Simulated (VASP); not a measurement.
Computed with PBEsol GGA, VASP's PBE PAW potentials (set 64) (plane waves; VASP).

VASP input:

INCAR:
```
! general
SYSTEM =Nb3Sn
PREC   =Accurate
ENCUT  =240
LREAL  =.FALSE.
LASPH  =.TRUE.

! electronic loop
EDIFF  =1E-04
NELM   =100
ALGO   =Normal
LMAXMIX=4

! smearing
ISMEAR =-1
SIGMA  =0.05

! functional
GGA    =PS

! ions
ISIF   =2

! output
LWAVE  =.FALSE.
LCHARG =.FALSE.
```

**POSCAR**
```
Nb3Sn
1
    5.4193370000     0.0000000000     0.0000000000
    0.0000000000     5.4193370000     0.0000000000
    0.0000000000     0.0000000000     5.4193370000
Nb Sn
6 2
Direct
  0.2500000000   0.0000000000   0.5000000000
  0.7500000000   0.0000000000   0.5000000000
  0.5000000000   0.7500000000   0.0000000000
  0.5000000000   0.2500000000   0.0000000000
  0.0000000000   0.5000000000   0.7500000000
  0.0000000000   0.5000000000   0.2500000000
  0.0000000000   0.0000000000   0.0000000000
  0.5000000000   0.5000000000   0.5000000000
```

### KPOINTS
```
Automatic mesh
0
Gamma
6 6 6
0 0 0
```

POTCAR, in this order: Nb_sv Sn_d (PBE.64 set). Program: vasp_std.

The resulting files:

OUTCAR:
```
 ion  position               nearest neighbor table
   1  0.250  0.000  0.500-   2 2.71   2 2.71   8 3.03   7 3.03   8 3.03   7 3.03
   2  0.750  0.000  0.500-   1 2.71   1 2.71   8 3.03   7 3.03   8 3.03   7 3.03
   3  0.500  0.750  0.000-   4 2.71   4 2.71   8 3.03   8 3.03   7 3.03   7 3.03
   4  0.500  0.250  0.000-   3 2.71   3 2.71   8 3.03   8 3.03   7 3.03   7 3.03
   5  0.000  0.500  0.750-   6 2.71   6 2.71   8 3.03   7 3.03   7 3.03   8 3.03
   6  0.000  0.500  0.250-   5 2.71   5 2.71   8 3.03   7 3.03   7 3.03   8 3.03
   7  0.000  0.000  0.000-   1 3.03   2 3.03   3 3.03   4 3.03   5 3.03   6 3.03   1 3.03   2 3.03
                             5 3.03   6 3.03   3 3.03   4 3.03
   8  0.500  0.500  0.500-   1 3.03   2 3.03   3 3.03   4 3.03   5 3.03   6 3.03   3 3.03   4 3.03
                             1 3.03   2 3.03   5 3.03   6 3.03
  LATTYP: Found a simple cubic cell.
 ALAT       =     5.4193370000
 Subroutine PRICEL returns:
 Original cell was already a primitive cell.
 Subroutine GETGRP returns: Found 48 space group operations
The static configuration has the point symmetry T_h .
 The point group associated with its full space group is O_h .
The dynamic configuration has the point symmetry T_h .
 Subroutine INISYM returns: Found 48 space group operations
 Subroutine IBZKPT returns following result:
 Found     20 irreducible k-points:

 Following reciprocal coordinates:
            Coordinates               Weight
  0.000000  0.000000  0.000000      1.000000
  0.166667  0.000000  0.000000      6.000000
  0.333333  0.000000  0.000000      6.000000
  0.500000  0.000000  0.000000      3.000000
  0.166667  0.166667  0.000000     12.000000
  0.333333  0.166667  0.000000     24.000000
  0.500000  0.166667  0.000000     12.000000
  0.333333  0.333333  0.000000     12.000000
  0.500000  0.333333  0.000000     12.000000
  0.500000  0.500000  0.000000      3.000000
  0.166667  0.166667  0.166667      8.000000
  0.333333  0.166667  0.166667     24.000000
  0.500000  0.166667  0.166667     12.000000
  0.333333  0.333333  0.166667     24.000000
  0.500000  0.333333  0.166667     24.000000
...
```

### OSZICAR
```
       N       E                     dE             d eps       ncg     rms          rms(c)
DAV:   1     0.107792089639E+04    0.10779E+04   -0.35946E+04  2693   0.132E+03
DAV:   2     0.742838013231E+02   -0.10036E+04   -0.98416E+03  2581   0.511E+02
DAV:   3    -0.645594166602E+02   -0.13884E+03   -0.13305E+03  3474   0.160E+02
DAV:   4    -0.788140077688E+02   -0.14255E+02   -0.13957E+02  4000   0.449E+01
DAV:   5    -0.795554481036E+02   -0.74144E+00   -0.73579E+00  4336   0.972E+00    0.229E+01
DAV:   6    -0.757221140417E+02    0.38333E+01   -0.10093E+01  3280   0.137E+01    0.781E+00
DAV:   7    -0.753273862372E+02    0.39473E+00   -0.23461E+00  3784   0.658E+00    0.233E+00
DAV:   8    -0.753066261289E+02    0.20760E-01   -0.18585E-01  3378   0.194E+00    0.841E-01
DAV:   9    -0.753052534079E+02    0.13727E-02   -0.28801E-02  3464   0.748E-01    0.314E-01
DAV:  10    -0.753050049601E+02    0.24845E-03   -0.56017E-03  3842   0.356E-01    0.389E-02
DAV:  11    -0.753049817125E+02    0.23248E-04   -0.31194E-04  2512   0.759E-02
   1 F= -.75304982E+02 E0= -.75250035E+02  d E =-.109893E+00
```

**OUTCAR**
```
------------------------ aborting loop because EDIFF is reached ----------------------------------------
  FORCE on cell =-STRESS in cart. coord.  units (eV):
  Direction    XX          YY          ZZ          XY          YZ          ZX
  --------------------------------------------------------------------------------------
  Total      -24.6240066    -24.6240066    -24.6240066      0.0000000      0.0000000      0.0000000
  in kB     -247.8739149   -247.8739149   -247.8739149      0.0000000      0.0000000      0.0000000
  external PRESSURE =    -247.8739149 kB  Pullay stress =       0.0000000 kB
  volume of cell :      159.16
      direct lattice vectors                 reciprocal lattice vectors
     5.419337000  0.000000000  0.000000000     0.184524417  0.000000000  0.000000000
     0.000000000  5.419337000  0.000000000     0.000000000  0.184524417  0.000000000
     0.000000000  0.000000000  5.419337000     0.000000000  0.000000000  0.184524417
 POSITION                                       TOTAL-FORCE (eV/Angst)
 -----------------------------------------------------------------------------------
      1.35483      0.00000      2.70967        -0.000000      0.000000      0.000000
      4.06450      0.00000      2.70967         0.000000     -0.000000     -0.000000
      2.70967      4.06450      0.00000         0.000000      0.000000      0.000000
      2.70967      1.35483      0.00000        -0.000000      0.000000     -0.000000
      0.00000      2.70967      4.06450         0.000000      0.000000     -0.000000
      0.00000      2.70967      1.35483        -0.000000     -0.000000     -0.000000
      0.00000      0.00000      0.00000         0.000000      0.000000     -0.000000
      2.70967      2.70967      2.70967         0.000000      0.000000     -0.000000
 -----------------------------------------------------------------------------------
    total drift:                                0.000000      0.000000      0.000000
  FREE ENERGIE OF THE ION-ELECTRON SYSTEM (eV)
  ---------------------------------------------------
  free  energy   TOTEN  =       -75.3049817125 eV

  energy  without entropy=      -75.1950890912  energy(sigma->0) =      -75.25003540
```
(Selected blocks of OUTCAR.)

OUTCAR:
```
 val. band max:       10.2927454938   @ k =   0.5000   0.5000   0.3333

 cond. band min:      10.3097031079   @ k =   0.3333   0.1667   0.0000


 Fermi energy:        10.3009714318

 k-point     1 :       0.0000    0.0000    0.0000
  band No.  band energies     occupation
      1     -44.3963      2.00000
      2     -44.3440      2.00000
      3     -44.3440      2.00000
      4     -44.1733      2.00000
      5     -44.1733      2.00000
      6     -44.1733      2.00000
      7     -21.1520      2.00000
      8     -21.1520      2.00000
      9     -21.0368      2.00000
     10     -20.5792      2.00000
     11     -20.5792      2.00000
     12     -20.5792      2.00000
     13     -20.3014      2.00000
     14     -20.3014      2.00000
     15     -20.3014      2.00000
     16     -20.2907      2.00000
     17     -20.2907      2.00000
     18     -20.2907      2.00000
     19     -20.2154      2.00000
     20     -20.2154      2.00000
     21     -20.2154      2.00000
     22     -19.7025      2.00000
     23     -19.7025      2.00000
     24     -19.7025      2.00000
     25     -10.3498      2.00000
     26     -10.3498      2.00000
     27     -10.3397      2.00000
     28     -10.3397      2.00000
     29     -10.3186      2.00000
     30     -10.3186      2.00000
     31     -10.3186      2.00000
     32     -10.3151      2.00000
     33     -10.3151      2.00000
     34     -10.3151      2.00000
     35       1.3364      2.00000
     36       2.7536      2.00000
     37       6.9428      2.00000
     38       6.9428      2.00000
     39       6.9428      2.00000
     40       7.2859      2.00000
     41       7.2859      2.00000
     42       7.2859      2.00000
     43       7.6166      2.00000
     44       7.6166      2.00000
     45       8.1154      2.00000
     46       8.5208      2.00000
     47       8.5208      2.00000
     48       8.5208      2.00000
     49       9.1104      2.00000
     50       9.8039      1.99990
     51       9.8039      1.99990
...
```

At this cut-off the stress carries a Pulay error, which pulls relaxed volumes low.  Unless said otherwise, spin-orbit coupling is left out, though it shifts the bands of the heavy elements here.

The structure comes from a computed database's Nb3Sn entry, with the cell scaled to a stretched size, which adds to the large negative pressure; how it stands against other phases isn't given here. The cell was not relaxed at this level. Nb3Sn is a metal: the valence and conduction band edges printed are only the levels of this coarse mesh next to the Fermi energy, not a gap. The run is one of a series of settings (EDIFF = 1E-04, ENCUT = 240, KPOINTS 6×6×6 Γ-centred mesh against the base run), some of them coarse on purpose.
